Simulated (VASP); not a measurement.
Computed with PBE GGA, VASP's PBE PAW potentials (set 64) (plane waves; VASP 6.6.1).

VASP ran on this input.

### KPOINTS
```
k-points along high-symmetry lines
15
Line-mode
Reciprocal
  0.000000   0.000000   0.000000 ! GAMMA
  0.500000   0.000000   0.500000 ! X

  0.500000   0.000000   0.500000 ! X
  0.625000   0.250000   0.625000 ! U

  0.375000   0.375000   0.750000 ! K
  0.000000   0.000000   0.000000 ! GAMMA

  0.000000   0.000000   0.000000 ! GAMMA
  0.500000   0.500000   0.500000 ! L

  0.500000   0.500000   0.500000 ! L
  0.500000   0.250000   0.750000 ! W

  0.500000   0.250000   0.750000 ! W
  0.500000   0.000000   0.500000 ! X
```

### POSCAR
```
MoSe
1
    0.0000000000     2.6091819774     2.6091819774
    2.6091819774     0.0000000000     2.6091819774
    2.6091819774     2.6091819774    -0.0000000000
Mo Se
1 1
Direct
  0.0000000000   0.0000000000   0.0000000000
  0.5000000000   0.5000000000   0.5000000000
```

### INCAR
```
ALGO=Normal
EDIFF=1E-7
ENCUT=400
GGA=PE
ICHARG=11
ISMEAR=0
LASPH=T
LCHARG=F
LMAXMIX=4
LORBIT=11
LREAL=F
LWAVE=F
NELM=100
PREC=Accurate
SIGMA=0.05
SYSTEM=MoSe
```

POTCAR, in this order: Mo_sv Se (PBE.64 set). Program: vasp_std. Read from the step before: CHGCAR.

The run wrote:

File OSZICAR:
```
       N       E                     dE             d eps       ncg     rms          rms(c)
DAV:   1     0.110431644207E+03    0.11043E+03   -0.96748E+03  2624   0.113E+03
DAV:   2    -0.997426211738E+01   -0.12041E+03   -0.11757E+03  3264   0.306E+02
DAV:   3    -0.124644375646E+02   -0.24902E+01   -0.24693E+01  2790   0.425E+01
DAV:   4    -0.124776459118E+02   -0.13208E-01   -0.13205E-01  2790   0.340E+00
DAV:   5    -0.124777332318E+02   -0.87320E-04   -0.87318E-04  2742   0.266E-01
DAV:   6    -0.124777344606E+02   -0.12288E-05   -0.12281E-05  2880   0.285E-02
DAV:   7    -0.124777344816E+02   -0.20990E-07   -0.22501E-07  2700   0.316E-03
   1 F= -.12477734E+02 E0= -.12476116E+02  d E =-.323613E-02
```

**OUTCAR**
```
 val. band max:        9.2972922958   @ k =   0.5446   0.0893   0.5446

 cond. band min:       9.3130749636   @ k =   0.5000   0.0714   0.5714



 k-point     1 :       0.0000    0.0000    0.0000
  band No.  band energies     occupation
      1     -51.6125      2.00000
      2     -25.7233      2.00000
      3     -25.7233      2.00000
      4     -25.7233      2.00000
      5      -6.3310      2.00000
      6       7.3617      2.00000
      7       7.3617      2.00000
      8       7.3617      2.00000
      9       7.6827      2.00000
     10       7.6827      2.00000
     11       7.6827      2.00000
     12       8.0756      2.00000
     13       8.0756      2.00000
     14      12.3651      0.00000

 k-point     2 :       0.0357    0.0000    0.0357
  band No.  band energies     occupation
      1     -51.6124      2.00000
      2     -25.7243      2.00000
      3     -25.7237      2.00000
      4     -25.7237      2.00000
      5      -6.3102      2.00000
      6       6.8617      2.00000
      7       7.1425      2.00000
      8       7.1425      2.00000
      9       7.6567      2.00000
     10       7.9314      2.00000
     11       7.9314      2.00000
     12       8.0851      2.00000
     13       8.5261      2.00000
     14      12.5043      0.00000

 k-point     3 :       0.0714    0.0000    0.0714
  band No.  band energies     occupation
      1     -51.6120      2.00000
      2     -25.7283      2.00000
      3     -25.7250      2.00000
      4     -25.7250      2.00000
      5      -6.2492      2.00000
      6       6.1260      2.00000
      7       6.8490      2.00000
      8       6.8490      2.00000
      9       7.5812      2.00000
     10       8.1136      2.00000
     11       8.3109      2.00000
     12       8.3109      2.00000
     13       9.1100      2.00000
     14      12.9232      0.00000

 k-point     4 :       0.1071    0.0000    0.1071
  band No.  band energies     occupation
      1     -51.6114      2.00000
...
```

The bands are those of a metal, without spin polarization: the "val. band max" and "cond. band min" are only the highest filled and lowest empty states on this path, not the edges of a gap. The density is held fixed in this step, so its total energy and stress have no physical meaning.

The structure was generated: MoSe was put into the rock salt type (Fm-3m), which need not be its known phase. It was relaxed first, which changed the volume by -31 %.
